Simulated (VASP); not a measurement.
A run of VASP 6.6.1 is set up as follows.

Contents of INCAR:

```
SYSTEM = CaBeBC
PREC = Accurate ; ENCUT = 600
EDIFF = 1E-6 ; ISMEAR = -1
SIGMA = 0.05 ; LREAL = .FALSE.
LASPH = .TRUE. ; NELM = 100
ALGO = Fast ; ISIF = 3
LWAVE = .FALSE. ; LCHARG = .FALSE.
GGA = PE ; IBRION = 2
NSW = 60 ; EDIFFG = -0.005
```

Contents of KPOINTS:

```
Automatic mesh
0
G
  7 7 4
  0 0 0
```

File POSCAR:

```
CaBeBC
1.0
    3.3087300000      0.0000000000      0.0000000000
   -1.6543600000      2.8654400000      0.0000000000
    0.0000000000      0.0000000000      5.1304400000
Ca Be B C
1 1 1 1
Direct
    0.3333300000      0.6666700000      0.5285500000
    0.0000000000      0.0000000000      0.9787300000
    0.6666700000      0.3333300000      0.1480200000
    0.6666700000      0.3333300000      0.8683300000
```

Potentials or basis: VASP PAW PBE potentials, release 64 (Ca_sv, Be, B, C).

Run with:

```console
$ cat potpaw_PBE.64/Ca_sv/POTCAR potpaw_PBE.64/Be/POTCAR potpaw_PBE.64/B/POTCAR potpaw_PBE.64/C/POTCAR > POTCAR
$ mpirun -np 1 vasp_std > vasp.out
```

**Question.** Predict the relaxed cell.

**Answer.** a = 3.312 Å, b = 3.312 Å, c = 5.134 Å, α = 90.00°, β = 90.00°, γ = 120.00°.

**Question.** What does it give for the space group after relaxing (to 0.05 Å)?

**Answer.** P3m1 (No. 156).

Final structure:
```
Ca Be B C
1.0
     3.31220    0.00000    0.00000
    -1.65609    2.86845    0.00000
     0.00000    0.00000    5.13408
Ca Be B C
1 1 1 1
Cartesian
  0.0000 1.9123 2.7140
  -1.6561 2.8684 5.0244
  1.6561 0.9561 0.7599
  1.6561 0.9561 4.4582
```

Time and hardware: the PBE cell relaxation behind this (4 atoms in its input) took 2.5 min of wall time on one MPI rank of Intel Xeon Platinum 8488C (Sapphire Rapids). The host was shared with other jobs.
